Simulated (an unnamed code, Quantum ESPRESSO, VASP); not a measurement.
## PbF2 (Fm-3m, 3 atoms in the cell) computed with different codes at matched settings

Self-consistent single point.

```yaml
crystal:
  lattice:
    - [0.00000, 2.97000, 2.97000]
    - [2.97000, 0.00000, 2.97000]
    - [2.97000, 2.97000, 0.00000]
  atoms:
    - { symbol: Pb, position: [0.00000, 0.00000, 0.00000] }
    - { symbol: F, position: [0.25000, 0.25000, 0.25000] }
    - { symbol: F, position: [0.75000, 0.75000, 0.75000] }
```

Shared settings, as the unnamed code writes them: kpoints.mp_grid.grid = 5 5 5; scf.occupations.method = fermi_dirac; scf.occupations.width = 0.0015 Ry. Potentials and cutoffs stand in the table.

```tsv
code	model	pressure (GPa)	gap on the mesh (eV)	cutoff
VASP	PBE, VASP's PBE PAW potentials (set 64)	-4.88	–	400 eV
Quantum ESPRESSO	PBE, SSSP 1.1.2 efficiency (PBE) pseudopotentials	2.19	4.530	55 Ry
unnamed code	PBE, default PAW files	1.72	4.536	default
```

A dash marks a value that is not tabulated.

Gaps are read on the mesh. Another mesh or the band path gives a smaller gap, so these values are not converged in the mesh.

On the unnamed code's run: spin-orbit coupling is off.

The spread over the programs that give each value: pressure within 7.07 GPa; gap on the mesh within 0.006 eV.

The unnamed code's pressure is given at a fixed set of plane waves, as the other plane-wave codes print theirs; with its correction for the finite basis it is 2.18 GPa (the shift of 0.46 GPa shows how far the cutoff is from converged). In the pressure, VASP (by 6.60) lies more than 1 GPa from the median of the plane-wave programs.

On the base mesh (7 7 7) the same programs gave: the unnamed code pressure 1.72 GPa, gap on the mesh 4.465 eV; Quantum ESPRESSO pressure 2.19 GPa, gap on the mesh 4.460 eV; VASP pressure -4.96 GPa.

The values differ from the base mesh's, so the mesh still matters here: the table compares the programs at equal settings.

VASP's run is marked for a possible Pulay error in its stress at this cutoff; no cutoff test was made.

The starting cell has typed, rounded lattice constants, without a prior relaxation at this level.

Left out of this page: ABINIT, GPAW, FLEUR and SIESTA (not drawn, or without a comparable value); CP2K (on another mesh); Elk (unsound by tests on forces, stress, charge or solver warnings).

Keys are those of the unnamed code.
